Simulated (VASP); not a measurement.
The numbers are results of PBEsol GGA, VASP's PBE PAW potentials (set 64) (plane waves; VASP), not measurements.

The input files of a VASP run:

**KPOINTS**
```
Automatic mesh
0
Gamma
4 5 5
0 0 0
```

**POSCAR**
```
Sn
6.1198380
  1.0000000481   0.0000000000   0.0000000000
  0.0000000000   0.7472843625   0.0000000000
  0.0000000000   0.0000000000   0.7850901335
Sn
4
Direct
  0.0055360754   0.0000000000   0.0000000000
  0.2444639246   0.0000000000   0.5000000000
  0.5055360754   0.5000000000   0.5000000000
  0.7444639246   0.5000000000   0.0000000000
```

File KPOINTS_OPT:
```
k-points along high-symmetry lines
15
Line-mode
Reciprocal
  0.000000   0.000000   0.000000 ! GAMMA
  0.500000   0.500000   0.000000 ! S

  0.000000   0.000000   0.000000 ! GAMMA
  0.000000   0.000000   0.500000 ! Z

  0.000000   0.000000   0.000000 ! GAMMA
  0.500000   0.000000   0.000000 ! X

  0.000000   0.000000   0.000000 ! GAMMA
  0.000000   0.500000   0.000000 ! Y

  0.000000   0.000000   0.000000 ! GAMMA
  0.500000   0.000000   0.500000 ! U

  0.000000   0.000000   0.000000 ! GAMMA
  0.000000   0.500000   0.500000 ! T

  0.500000   0.500000   0.000000 ! S
  0.500000   0.500000   0.500000 ! R

  0.000000   0.000000   0.500000 ! Z
  0.500000   0.500000   0.500000 ! R
```

INCAR:
```
SYSTEM = Sn
PREC = Accurate
ENCUT = 400
EDIFF = 1E-6
NELM = 100
ALGO = Normal
LREAL = .FALSE.
LASPH = .TRUE.
ISMEAR = 0
SIGMA = 0.05
GGA = PS
LMAXMIX = 4
LWAVE = .TRUE.
LCHARG = .FALSE.
LORBIT = 11
ISIF = 2
```

POTCAR, in this order: Sn_d (PBE.64 set). Program: vasp_std.

Output

**OSZICAR**
```
       N       E                     dE             d eps       ncg     rms          rms(c)
DAV:   1     0.505059064165E+03    0.50506E+03   -0.25292E+04  1806   0.214E+03
DAV:   2     0.483803290514E+02   -0.45668E+03   -0.45311E+03  1790   0.536E+02
DAV:   3    -0.145349026486E+02   -0.62915E+02   -0.62377E+02  2119   0.193E+02
DAV:   4    -0.169412541261E+02   -0.24064E+01   -0.24043E+01  1958   0.443E+01
DAV:   5    -0.170223204527E+02   -0.81066E-01   -0.81053E-01  2771   0.758E+00    0.469E+00
DAV:   6    -0.168707191107E+02    0.15160E+00   -0.93955E-02  2287   0.344E+00    0.270E+00
DAV:   7    -0.167974140478E+02    0.73305E-01   -0.15091E-01  1943   0.333E+00    0.246E-01
DAV:   8    -0.167995571156E+02   -0.21431E-02   -0.17971E-02  2065   0.144E+00    0.983E-02
DAV:   9    -0.168000354846E+02   -0.47837E-03   -0.97158E-04  2568   0.200E-01    0.411E-02
DAV:  10    -0.168000562567E+02   -0.20772E-04   -0.69108E-05  2436   0.503E-02    0.904E-03
DAV:  11    -0.168000615194E+02   -0.52627E-05   -0.97552E-06  1630   0.190E-02    0.297E-03
DAV:  12    -0.168000622757E+02   -0.75632E-06   -0.24322E-06  1601   0.818E-03
   1 F= -.16800062E+02 E0= -.16799537E+02  d E =-.105110E-02
       N       E                     dE             ncg
       N       E                     dE             ncg
       N       E                     dE             ncg
       N       E                     dE             ncg
       N       E                     dE             ncg
```

File OUTCAR:
```
------------------------ aborting loop because EDIFF is reached ----------------------------------------
  FORCE on cell =-STRESS in cart. coord.  units (eV):
  Direction    XX          YY          ZZ          XY          YZ          ZX
  --------------------------------------------------------------------------------------
  Total        2.2027111      2.0133816      0.0169040      0.0000000      0.0000000      0.0000000
  in kB       26.2447781     23.9889622      0.2014074      0.0000000      0.0000000      0.0000000
  external PRESSURE =      16.8117159 kB  Pullay stress =       0.0000000 kB
  volume of cell :      134.47
      direct lattice vectors                 reciprocal lattice vectors
     6.119838294  0.000000000  0.000000000     0.163403010  0.000000000  0.000000000
     0.000000000  4.573259238  0.000000000     0.000000000  0.218662435  0.000000000
     0.000000000  0.000000000  4.804624432     0.000000000  0.000000000  0.208132813
 POSITION                                       TOTAL-FORCE (eV/Angst)
 -----------------------------------------------------------------------------------
      0.03388      0.00000      0.00000        -0.006366     -0.000000     -0.000000
      1.49608      0.00000      2.40231         0.006366      0.000000      0.000000
      3.09380      2.28663      2.40231        -0.006366     -0.000000     -0.000000
      4.55600      2.28663      0.00000         0.006366     -0.000000      0.000000
 -----------------------------------------------------------------------------------
    total drift:                               -0.000000      0.000000      0.000000
  FREE ENERGIE OF THE ION-ELECTRON SYSTEM (eV)
  ---------------------------------------------------
  free  energy   TOTEN  =       -16.8000622757 eV

  energy  without entropy=      -16.7990111793  energy(sigma->0) =      -16.79953673

 total charge

# of ion       s       p       d       tot
------------------------------------------
    1        1.164   1.221   9.972  12.357
    2        1.164   1.221   9.972  12.357
    3        1.164   1.221   9.972  12.357
    4        1.164   1.221   9.972  12.357
--------------------------------------------------
tot          4.657   4.883  39.888  49.427
```
(Selected blocks of OUTCAR.)

File OUTCAR:
```
 val. band max:        5.5153991404   @ k =   0.0000   0.0000   0.2000

 cond. band min:       5.7306626412   @ k =   0.5000   0.4000   0.0000


 Fermi energy:         5.7011099907

 k-point     1 :       0.0000    0.0000    0.0000
  band No.  band energies     occupation
      1     -16.0124      2.00000
      2     -15.9849      2.00000
      3     -15.9795      2.00000
      4     -15.9733      2.00000
      5     -15.9213      2.00000
      6     -15.9037      2.00000
      7     -15.8954      2.00000
      8     -15.8630      2.00000
      9     -15.8387      2.00000
     10     -15.7270      2.00000
     11     -15.7226      2.00000
     12     -15.7025      2.00000
     13     -15.6554      2.00000
     14     -15.6314      2.00000
     15     -15.5900      2.00000
     16     -15.5686      2.00000
     17     -15.5527      2.00000
     18     -15.5487      2.00000
     19     -15.5447      2.00000
     20     -15.5089      2.00000
     21      -5.0620      2.00000
     22      -1.7976      2.00000
     23      -1.6479      2.00000
     24       2.6406      2.00000
     25       3.1147      2.00000
     26       4.9832      2.00000
     27       5.3919      2.00000
     28       5.7417      0.25068
     29       5.7981      0.00608
     30       6.0529      0.00000
     31       6.4341      0.00000
     32       7.6889      0.00000
     33       7.8490      0.00000

 k-point     2 :       0.2500    0.0000    0.0000
  band No.  band energies     occupation
      1     -16.0078      2.00000
      2     -15.9846      2.00000
      3     -15.9802      2.00000
      4     -15.9668      2.00000
      5     -15.9304      2.00000
      6     -15.9165      2.00000
      7     -15.8898      2.00000
      8     -15.8756      2.00000
      9     -15.7924      2.00000
     10     -15.7783      2.00000
     11     -15.7482      2.00000
     12     -15.6581      2.00000
     13     -15.6210      2.00000
     14     -15.6179      2.00000
     15     -15.6099      2.00000
...
```

Unless said otherwise, spin-orbit coupling is left out, though it shifts the bands of the heavy elements here.

The compound is Sn in the diamond structure, grey tin, stable below 13 °C. This cell is a strained (110) film, orthorhombic (Imma), with its in-plane edges held at 6.120 Å and 4.573 Å. Their ratio is below the √2 of the cubic crystal, so the strain is unequal, with the stronger compression along the first edge. The film is metallic at this level: the "val. band max" and "cond. band min" lines refer to the points of the coarse k-mesh and do not mark a real gap.
